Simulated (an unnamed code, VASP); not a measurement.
## Y: VASP beside the unnamed code

One calculation is typed for both programs; each brings its own data sets and cutoff. How far apart do they land? The cell is taken from a series of runs on this material, whose earlier steps may have relaxed or scaled it; both programs get it as it stands.

Calculated with the unnamed code; plane waves, with VASP 6.6.1 beside it; relaxation of cell and atoms at LDA.

## 1. The starting structure

Symmetry: Cmcm, No. 63, orthorhombic system. The conventional cell has a = 3.910 Å, b = 5.529 Å, c = 5.529 Å, α = 90.00°, β = 90.00°, γ = 90.00°. Nearest to Y lie 10 Y at 3.39 to 3.49 Å.

Structure file:

```cif
data_structure
_symmetry_space_group_name_H-M 'P 1'
_symmetry_Int_Tables_number 1
_cell_length_a 3.3859
_cell_length_b 3.3859
_cell_length_c 5.5292
_cell_angle_alpha 90.000
_cell_angle_beta 90.000
_cell_angle_gamma 109.471
_cell_volume 59.76
loop_
_atom_site_label
_atom_site_type_symbol
_atom_site_fract_x
_atom_site_fract_y
_atom_site_fract_z
_atom_site_occupancy
Y1 Y 0.94213 0.05787 0.00000 1
Y2 Y 0.55787 0.44213 0.50000 1
```

## 2. VASP: relaxation of cell and atoms, LDA

The relaxed volume is the usual yardstick between codes: its relative difference is about their pressure difference at one cell divided by the bulk modulus.

Lines of VASP's logs that name or quote its potential files are left out.

INCAR reads:

```
SYSTEM = Y
PREC = Accurate
ENCUT = 500
EDIFF = 1E-07
NELM = 120
ISMEAR = 1
SIGMA = 0.2
LREAL = .FALSE.
ALGO = Normal
GGA = CA
NBANDS = 17
LASPH = .TRUE.
LORBIT = 11
LWAVE = .FALSE.
LCHARG = .FALSE.
ISIF = 3
IBRION = 2
NSW = 80
EDIFFG = -0.005
GGA_COMPAT = .FALSE.
NELMIN = 4
KPAR = 2
```

POSCAR reads:

```
Y
1.0
   -1.9548670000      1.9548670000      1.9548670000
    1.9548670000     -1.9548670000      1.9548670000
    3.9097340000      3.9097340000      0.0000000000
Y
2
Direct
    0.9421254745      0.0578745255      0.0000000000
    0.5578745255      0.4421254745      0.5000000000
```

KPOINTS reads:

```
Automatic mesh
0
Gamma
14 14 8
0 0 0
```

Potentials, in the order of the species: Y_sv (LDA family, release 64).

Started as:

```console
$ mpirun -np 2 vasp_std
```

Numbers of over 12 decimals in the logs are rounded to 6 here.

Log:

```text
[banner, memory and clock lines left out]
running    2 mpi-ranks, on    1 nodes
 distrk:  each k-point on    1 cores,    2 groups
 distr:  one band on    1 cores,    1 groups

 POSCAR found type information on POSCAR Y
 POSCAR found :  1 types and       2 ions
 LDA part: xc-table for (Slater(with rela. corr.)+CA(PZ))
 , standard interpolation
 POSCAR, INCAR and KPOINTS ok, starting setup
 FFT: planning ... GRIDC
 FFT: planning ... GRID_SOFT
 FFT: planning ... GRID
 WAVECAR not read
 entering main loop
       N       E                     dE             d eps       ncg     rms          rms(c)
DAV:   1     0.785516869903E+02    0.78552E+02   -0.10960E+04  9690   0.119E+03
DAV:   2    -0.800998064430E+01   -0.86562E+02   -0.85465E+02 12154   0.255E+02
DAV:   3    -0.139851621170E+02   -0.59752E+01   -0.59367E+01 17206   0.404E+01
DAV:   4    -0.141049104285E+02   -0.11975E+00   -0.11960E+00 11623   0.613E+00
DAV:   5    -0.141079195765E+02   -0.30091E-02   -0.30087E-02 14390   0.709E-01    0.348E+01
DAV:   6    -0.137854207204E+02    0.32250E+00   -0.40523E-01 10342   0.401E+00    0.213E+01
DAV:   7    -0.137355183618E+02    0.49902E-01   -0.77540E-01 13595   0.489E+00    0.170E+00
DAV:   8    -0.137233174053E+02    0.12201E-01   -0.12463E-01 12094   0.216E+00    0.453E-01
DAV:   9    -0.137234008723E+02   -0.83467E-04   -0.46346E-03 13680   0.471E-01    0.172E-01
DAV:  10    -0.137233653212E+02    0.35551E-04   -0.53333E-04 13052   0.189E-01    0.561E-02
DAV:  11    -0.137233677593E+02   -0.24381E-05   -0.31348E-05 14312   0.379E-02    0.487E-02
DAV:  12    -0.137233668165E+02    0.94287E-06   -0.64651E-06 11003   0.209E-02    0.159E-02
DAV:  13    -0.137233666152E+02    0.20126E-06   -0.50559E-07 11967   0.598E-03    0.915E-04
DAV:  14    -0.137233666189E+02   -0.36976E-08   -0.13272E-08  6429   0.917E-04
   1 F= -.13723367E+02 E0= -.13722183E+02  d E =-.137234E+02
[... from here on, the cycles between the ionic steps are left out ...]
   2 F= -.13800009E+02 E0= -.13798781E+02  d E =-.766428E-01
   3 F= -.13847286E+02 E0= -.13846052E+02  d E =-.123920E+00
   4 F= -.13847527E+02 E0= -.13846290E+02  d E =-.124160E+00
   9 F= -.13889085E+02 E0= -.13888824E+02  d E =-.550030E-02
  10 F= -.13892266E+02 E0= -.13892220E+02  d E =-.868083E-02
  11 F= -.13893332E+02 E0= -.13893289E+02  d E =-.106584E-02
  12 F= -.13893536E+02 E0= -.13893488E+02  d E =-.126969E-02
  13 F= -.13893538E+02 E0= -.13893489E+02  d E =-.127228E-02
  14 F= -.13893666E+02 E0= -.13893681E+02  d E =-.128023E-03
  15 F= -.13893691E+02 E0= -.13893753E+02  d E =-.153041E-03
  16 F= -.13893691E+02 E0= -.13893749E+02  d E =-.153352E-03
  17 F= -.13893689E+02 E0= -.13893733E+02  d E =-.151042E-03
  18 F= -.13893691E+02 E0= -.13893747E+02  d E =-.153324E-03
 curvature:  -0.03 expect dE=-0.656E-06 dE for cont linesearch -0.293E-08
 ZBRENT: accuracy reached
 trial: gam= 0.07687 g(F)=  0.249E-05 g(S)=  0.178E-04 ort = 0.458E-05 (trialstep = 0.961E+00)
 search vector abs. value=  0.224E-04
 bond charge predicted
       N       E                     dE             d eps       ncg     rms          rms(c)
DAV:   1    -0.138938166722E+02   -0.12520E-03   -0.36349E-03 11447   0.427E-01    0.699E-02
DAV:   2    -0.138937254639E+02    0.91208E-04   -0.25526E-04 11789   0.105E-01    0.335E-02
DAV:   3    -0.138936997536E+02    0.25710E-04   -0.19381E-04 16326   0.740E-02    0.233E-02
DAV:   4    -0.138937013755E+02   -0.16219E-05   -0.75545E-06 11114   0.182E-02    0.137E-02
DAV:   5    -0.138937043253E+02   -0.29498E-05   -0.40916E-06 13214   0.103E-02    0.379E-03
DAV:   6    -0.138937044872E+02   -0.16185E-06   -0.23400E-07  9888   0.306E-03    0.154E-03
DAV:   7    -0.138937045223E+02   -0.35108E-07   -0.12942E-07  8197   0.159E-03
  19 F= -.13893705E+02 E0= -.13893774E+02  d E =-.130522E-04
 trial-energy change:   -0.000013  1 .order   -0.000013   -0.000020   -0.000006
 step:   1.4246(harm=  1.4246)  dis= 0.00022  next Energy=   -13.893706 (dE=-0.147E-04)
 reached required accuracy - stopping structural energy minimisation
```

From OUTCAR (step 2):

```text
ion  position               nearest neighbor table
   1  0.942  0.058  0.000-   2 3.45   2 3.45   2 3.45   2 3.45   2 3.49   2 3.49
   2  0.558  0.442  0.500-   1 3.45   1 3.45   1 3.45   1 3.45   1 3.49   1 3.49

  LATTYP: Found a base centered orthorhombic cell.
 ALAT       =     3.9097340000
 B/A-ratio  =     1.4142135624
 C/A-ratio  =     1.4142135624

 Subroutine GETGRP returns: Found  8 space group operations
 (whereof  4 operations were pure point group operations)

The static configuration has the point symmetry C_2v.
 The point group associated with its full space group is D_2h.

 Found    285 irreducible k-points:

   k-points           NKPTS =    285   k-points in BZ     NKDIM =    285   number of bands    NBANDS=     17

   dimension x,y,z NGX =    28 NGY =   28 NGZ =   40
   dimension x,y,z NGXF=    56 NGYF=   56 NGZF=   80

   ENCUT  =  500.0 eV  36.75 Ry    6.06 a.u.   6.17  6.17 10.08*2*pi/ulx,y,z

   NELECT =      22.0000    total number of electrons

 k-points in reciprocal lattice and weights: Automatic mesh
   0.00000000  0.00000000  0.00000000       0.001
   0.07142857  0.00000000  0.00000000       0.003
   0.14285714  0.00000000  0.00000000       0.003
   0.21428571  0.00000000  0.00000000       0.003
   0.28571429  0.00000000  0.00000000       0.003
   0.35714286  0.00000000  0.00000000       0.003
   0.42857143  0.00000000  0.00000000       0.003
   0.50000000  0.00000000  0.00000000       0.001
   0.07142857  0.07142857  0.00000000       0.001
[...]
-0.42857143  0.42857143  0.50000000       0.001
   0.50000000  0.50000000  0.50000000       0.001

 average (electrostatic) potential at core
       1 -36.9529       2 -36.9529

 E-fermi :   3.3191

 k-point     1 :       0.0000    0.0000    0.0000
  band No.  band energies     occupation
    ...
      6     -18.6712      2.00000
      7     -18.6709      2.00000
      8     -18.6179      2.00000
      9      -1.5003      2.00000
     10       1.2935      2.00000
     11       4.6670     -0.00000
     12       5.0685     -0.00000
     13       5.0793     -0.00000
     14       5.4875     -0.00000
     15       5.7688     -0.00000
    ...

 k-point     2 :       0.0714    0.0000    0.0000
  band No.  band energies     occupation
    ...
      6     -18.6982      2.00000
      7     -18.6741      2.00000
      8     -18.6240      2.00000
      9      -1.3788      2.00000
     10       1.4068      2.00000
     11       4.5040     -0.00000
     12       4.7654     -0.00000
     13       5.1895     -0.00000
     14       5.6277     -0.00000
     15       5.7265     -0.00000
    ...

 k-point     3 :       0.1429    0.0000    0.0000
  band No.  band energies     occupation
    ...
      6     -18.7729      2.00000
      7     -18.6830      2.00000
      8     -18.6425      2.00000
      9      -1.0281      2.00000
     10       1.7170      2.00000
     11       4.0860     -0.00000
     12       4.2666     -0.00000
     13       5.3160     -0.00000
     14       5.5239     -0.00000
     15       5.7389     -0.00000
    ...

  Total       -0.0025301     -0.0025301      0.0068021     -0.0025669     -0.0000000      0.0000000
  in kB       -0.0679913     -0.0679913      0.1827893     -0.0689802     -0.0000000      0.0000000
  external PRESSURE =       0.0156022 kB  Pullay stress =       0.0000000 kB

  energy-cutoff  :      500.00
  volume of cell :       59.62
      direct lattice vectors                 reciprocal lattice vectors
    -2.165091197  2.165091197  1.768627338    -0.115468577  0.115468577  0.282705118
     2.165091197 -2.165091197  1.768627338     0.115468577 -0.115468577  0.282705118
     3.892513437  3.892513437 -0.000000000     0.128451708  0.128451708  0.000000000

 POSITION                                       TOTAL-FORCE (eV/Angst)
 -----------------------------------------------------------------------------------
     -1.80561      1.80561      1.76863         0.003066     -0.003066     -0.000000
      1.58678      2.30574      1.76863        -0.003066      0.003066      0.000000
 -----------------------------------------------------------------------------------
    total drift:                                0.000000      0.000000     -0.000000

  FREE ENERGIE OF THE ION-ELECTRON SYSTEM (eV)
  ---------------------------------------------------
  free  energy   TOTEN  =       -13.8937045223 eV

  energy  without entropy=      -13.8939139299  energy(sigma->0) =      -13.89377432

 reached required accuracy - stopping structural energy minimisation

 total charge
# of ion       s       p       d       f       tot
--------------------------------------------------
    1        2.304   6.249   1.031   0.009   9.593
    2        2.304   6.249   1.031   0.009   9.593
--------------------------------------------------
tot          4.609  12.498   2.061   0.018  19.186

[... 3 further parts left out ...]
```

CONTCAR:

```
Y
   1.00000000000000
    -2.1650911967937971    2.1650911967937971    1.7686273382098383
     2.1650911967937971   -2.1650911967937971    1.7686273382098383
     3.8925134365936693    3.8925134365936689   -0.0000000000000000
  Y
     2
Direct
     0.9169829859715641    0.0830170140284359    0.0000000000000000
     0.5830170140284359    0.4169829859715642    0.5000000000000000
```

The run keeps the 8 symmetry operations of its start, so it cannot find a distortion of lower symmetry.

## 3. The unnamed code: relaxation of cell and atoms, LDA

The unnamed code runs on its PAW soft_1 files.

The same cell, functional (in two slightly different forms), mesh and smearing now go to the unnamed code, which takes its cutoff from its data sets.

input.yaml reads:

```yaml
crystal:
  lattice:
    - [-1.9548669328, 1.9548669328, 1.9548669328]
    - [1.9548669328, -1.9548669328, 1.9548669328]
    - [3.9097338656, 3.9097338656, 0.0]
  atoms:
    - { symbol: "Y", position: [-0.0578745709, 0.0578745709, 0.0] }
    - { symbol: "Y", position: [0.5578745709, 0.4421254291, 0.5] }
kpoints:
  mp_grid: { grid: [14, 14, 8] }
hamiltonian:
  xc: lda
  pseudopotentials: { kind: paw, paw: { folder: soft_1 }, xc_functional: pbe }
scf:
  occupations: { method: methfessel_paxton, width: 0.2 }
output:
  forces: true
  stress: true
  eigenvalues: true
relax:
  adjacent_minimum: "off"
  f_tol: 0.002
  max_steps: 120
  cell: { stress_tol: 0.03 }
```

Started as:

```console
$ dft run input.yaml --threads 8 --pin off --max-ram 16384MiB --backend cpu --events-out ev --progress --plain --runs-dir out
```

Log:

```text
Engine: dft, x86_64-unknown-linux-gnu
Pseudopotentials: kind: paw
Pseudopotential: Y, paw, valence charge 11, recommended cutoff 420 eV (normal), soft_1/Y.paw
Functional definition: SPW92
  exchange = slater_x
  correlation = pw_c
Crystal: 2 atoms, lattice volume = 59.764 Å³
Basis set: ecut = 420 eV, 1193 PW (Γ)
Bands: 15, of which v1, the nominal top of the filled ones, is band 11 counted from 1 (10 counted from 0)
Symmetry: 8 space group operations
Space group: Cmcm (ITA 63), of the structure as read, at distance tolerance 3.9e-5 Å
k-points: 285 of 1568
Non-local potential: Y, projectors of the file, l = 0: 3, l = 1: 2, l = 2: 2, l = 3: 1
PAW form: soft (Blöchl's): semilocal exchange-correlation on the pseudo side does not see the compensation charge
PAW frozen core: Y, regenerated for the run's functional, and the local potential with it (the file was generated under x = pbe(κ = 0.804, μ = 0.219515), c = pbe(β = 0.066725))
PAW one-centre angular grid: Y, 590 points (default); XC on 64 Gauss nodes
Initial density: superposition of atomic densities (chi_scale 0.1, normalization cell)
Initial wavefunctions: pseudopotential atomic-orbital guess
Functional: x = slater, c = lda
SCF iter   1: F=—  HF=-7491.035130 eV  |F-HF|=—  |Δ(HF+E_count)|=         —  Δρ=1.28e-2  dr2=1.50e-1  ethr=3.10e-3  ⟨swp⟩=4.6  Hψ=18452  notcnv=0
preconditioner: auto → Kerker (q_TF=auto, 2.310 Å⁻¹)  [metal: Δε(μ)=0.005 eV  Ē_g=2.706 eV  σ=0.200 eV  W_gap=0.02  n_scr=18 (ndim 8)  ℏωp=11.8 eV  f_vac=0.000  D(μ)=4.18/eV (n_scr^D=42)]
SCF iter   2: F=—  HF=-7491.001886 eV  |F-HF|=—  |Δ(HF+E_count)|=   3.32e-2  S|Δr|=    0.00e0  Δρ=8.07e-3  dr2=5.95e-2  ethr=6.80e-4  ⟨swp⟩=1.0  Hψ=6555  notcnv=0
SCF iter   3: F=—  HF=-7490.981506 eV  |F-HF|=—  |Δ(HF+E_count)|=   2.04e-2  S|Δr|=    0.00e0  Δρ=1.07e-3  dr2=6.64e-4  ethr=2.70e-4  ⟨swp⟩=2.9  Hψ=7402  notcnv=0
SCF iter   4: F=—  HF=-7490.981481 eV  |F-HF|=—  |Δ(HF+E_count)|=   2.51e-5  S|Δr|=    0.00e0  Δρ=1.91e-4  dr2=1.61e-5  ethr=3.02e-6  ⟨swp⟩=2.0  Hψ=4970  notcnv=0
SCF iter   5: F=—  HF=-7490.981478 eV  |F-HF|=—  |Δ(HF+E_count)|=   2.50e-6  S|Δr|=    0.00e0  Δρ=3.41e-5  dr2=4.12e-7  ethr=7.31e-8  ⟨swp⟩=2.0  Hψ=7454  notcnv=0
SCF iter   6: F=-7490.981478 eV  HF=-7490.981478 eV  |F-HF|=1.54e-9  |Δ(HF+E_count)|=   1.22e-7  S|Δr|=    0.00e0  Δρ=5.11e-6  dr2=9.75e-9  ethr=4.55e-10  ⟨swp⟩=5.1  Hψ=17092  notcnv=0
SCF 1 converged in 6 iterations: F = -7490.981478 eV  dr2 = 9.75e-9
  greatest PAW one-centre occupation: 0.992 electrons in one spin orbital (limit 2), on the Y atom at site 1 (counted from 0), in its partial waves of l = 0
relax step   1: F+E_penalty+E_count = -7490.98147848 eV  Δ(F+E_penalty+E_count) = +0.000e0 eV  max|allowed force component| = 4.495e-3 eV/Å  Δτ_max = 0.0000 Å  P = +0.128 GPa  Ω = 59.764 Å³  (6 SCF iters, dr2 threshold 1.00e-7 eV, accepted)
[...]
relax step   2: F+E_penalty+E_count = -7491.08708246 eV  Δ(F+E_penalty+E_count) = -1.056e-1 eV  max|allowed force component| = 7.130e-2 eV/Å  Δτ_max = 0.0314 Å  P = -0.187 GPa  Ω = 60.028 Å³  energy of the carried Pulay correction = -6.900e-6 eV  (5 SCF iters, dr2 threshold 2.00e-7 eV, accepted)
[...]
relax step   3: F+E_penalty+E_count = -7491.13843119 eV  Δ(F+E_penalty+E_count) = -5.135e-2 eV  max|allowed force component| = 9.834e-2 eV/Å  Δτ_max = 0.1449 Å  P = +0.699 GPa  Ω = 58.906 Å³  energy of the carried Pulay correction = +2.269e-5 eV  (5 SCF iters, dr2 threshold 2.00e-7 eV, accepted)
[...]
relax step   4: F+E_penalty+E_count = -7491.14827388 eV  Δ(F+E_penalty+E_count) = -9.843e-3 eV  max|allowed force component| = 3.745e-2 eV/Å  Δτ_max = 0.0482 Å  P = +0.020 GPa  Ω = 59.738 Å³  energy of the carried Pulay correction = +6.999e-7 eV  (5 SCF iters, dr2 threshold 2.00e-7 eV, accepted)
[...]
relax step   5: F+E_penalty+E_count = -7491.15208247 eV  Δ(F+E_penalty+E_count) = -3.809e-3 eV  max|allowed force component| = 1.192e-3 eV/Å  Δτ_max = 0.0123 Å  P = +0.018 GPa  Ω = 59.792 Å³  energy of the carried Pulay correction = -7.197e-7 eV  (4 SCF iters, dr2 threshold 2.00e-7 eV, accepted)
[...]
relax step   6: F+E_penalty+E_count = -7491.15212372 eV  Δ(F+E_penalty+E_count) = -4.125e-5 eV  max|allowed force component| = 1.263e-4 eV/Å  Δτ_max = 0.0003 Å  P = -0.000 GPa  Ω = 59.825 Å³  energy of the carried Pulay correction = -1.586e-6 eV  (3 SCF iters, dr2 threshold 1.72e-8 eV, accepted)
[...]
relax step   7: F+E_penalty+E_count = -7491.15217033 eV  Δ(F+E_penalty+E_count) = -4.660e-5 eV  max|allowed force component| = 1.315e-4 eV/Å  Δτ_max = 0.0000 Å  P = +0.004 GPa  Ω = 59.825 Å³  stress off target by 1.62e-2 GPa  SCF on the basis re-selected at this cell (its energy is not comparable with the rows above)  (5 SCF iters)
basis re-selected at this cell: Δ(F+E_penalty+E_count) = -4.660e-5 eV, ΔP = +0.004 GPa vs the last step (what re-selecting the basis moved, of the pressure what is left beyond the Pulay correction that the steps carried, after the strain that the cell walked since its last selection, with what the two solves' SCF thresholds leave and, on support functions, any second-order correction that the steps lacked; it is no m [...]
SCF converged after 5 iterations
Stability not checked: this state was not tested for a lower state beside it, because cold or Methfessel-Paxton smearing, or corrected tetrahedra, fill the levels in a way that the test cannot read (fill_not_monotonic; see scf.lower_state_search)
Free energy (F): -7491.152170 eV
Harris-Foulkes:  -7491.152170 eV  (|F-HF|=0.00e0)
Internal energy: -7491.152364 eV  (E = F + TS)
E sigma→0 (E₀):  -7491.152219 eV
Entropy (-TS):   0.000193 eV (0.097 meV/atom)
Fermi energy:    10.222996 eV
--- Per-component energies (eV) ---
  E_band       = -219.663835
  E_kinetic    = 634.235021
  E_local      = -1144.994002  (includes V_loc(G=0)·N_el)
  E_nonlocal   = 62.172896
  E_hartree    = 361.277206
  E_xc         = -354.250272
  E_vxc        = -410.339628  (∫ρ·V_xc dr)
  E_paw        = -5429.704228  (= ΣΔE_a)
  E_vpaw       = -83.292572  (= ΣTr[D̂ρ^β])
  E_aug_tail   = 0.000046  (compensation charges beyond the density's cutoff)
  E_ewald      = -1620.548200
  E_core_change = 0.659170  (= ΣΔE_core)
  E_smearing   = 0.000193  (= −TS)
  E_closure    = 0.000000  (closes the sum)
  Σ components = -7491.152170   (vs F -7491.152170, Δ=0.00e0)
--- Forces (eV/Å), atoms counted from 1 ---
  atom   1  Y     -0.00013153     0.00013153    -0.00000000
  atom   2  Y      0.00013153    -0.00013153     0.00000000
  max |Σ_I F_I| component: 0.00e0 eV/Å
--- Stress (GPa, compression-positive) ---
        0.007141      -0.009038       0.000000
       -0.009038       0.007141      -0.000000
        0.000000      -0.000000      -0.002044
  P = ⅓ Tr σ = 0.0041 GPa (0.041 kbar)
--- Band table (eV; the first three rows and the last of 285) ---
  k-point 0: bands = [... 7 lower, -11.7363, 5.4432, 8.2173, 11.5489, 11.9785, 11.9834, 12.4040, 12.6741]
  k-point 1: bands = [... 7 lower, -11.7706, 5.5586, 8.1736, 11.3987, 11.9058, 11.9105, 12.2926, 12.5692]
  k-point 2: bands = [... 7 lower, -11.8084, 5.8913, 7.9901, 11.1304, 11.8038, 11.8081, 11.9917, 12.3275]
  k-point 284: bands = [... 7 lower, -11.9410, 8.4215, 8.4215, 10.2648, 10.2648, 11.9017, 11.9017, 13.1270]
--- Relaxed structure (6 steps of the walk, 6 accepted, 1 SCFs on fresh bases) ---
  F+E_penalty+E_count = -7491.15217033 eV   max|allowed force component| = 1.315e-4 eV/Å   (the final SCF, on the basis selected at the relaxed cell)
  cell:  # Å, volume = 59.8247 Å³
    - [-2.168488, 2.168488, 1.771132]
    - [2.168488, -2.168488, 1.771132]
    - [3.894150, 3.894150, 0]
  atoms:
    - { symbol: Y, position: [-0.083315, 0.083315, 0.0] }
    - { symbol: Y, position: [0.583315, 0.416685, 0.5] }
```

Elapsed: 16 s, on 8 threads of Intel Xeon at 2.70GHz, shared host; peak memory 0.61 GiB.

## 4. Differences

Known differences besides the PAW data sets themselves: the two LDA forms differ slightly; the cutoff is 420 eV in the unnamed code and 500 eV in VASP; the unnamed code makes its cores anew for this functional, VASP keeps those of its LDA data sets; the unnamed code adds a Pulay correction to the stress that steers its cell, VASP none. Total energies have different zeros and are not compared.

Both answers:

```csv
quantity,unnamed code,VASP,difference
volume (Å³),59.82,59.62,+0.34 %
"edge a after relaxation, in the typed setting (Å)",3.541,3.536,+0.15 %
"edge c after relaxation, in the typed setting (Å)",5.507,5.505,+0.04 %
```

## 5. Outcome

* difference in volume (relaxation of cell and atoms, LDA): 0.34 %

The difference in volume is 0.34 % (relaxation of cell and atoms, LDA), within the 1.2 % picked in this series as the mark of a large difference, as far as the stopping tolerances let one tell. Differences of this kind measure data sets and numerical settings, not the functional's error against experiment.

[Lines on the potential files, build, host, timing and source positions are cut from VASP's logs without a mark.]

[Logs are printed without paths, hosts, clocks, repeated set-up lines and the standing remarks that a program may print on its own settings, such as how far it seeks lower states.]

[Hosts, paths, dates, database ids (printed as entryN), source tags and the programs' standing remarks are cut or masked in the printed files.]
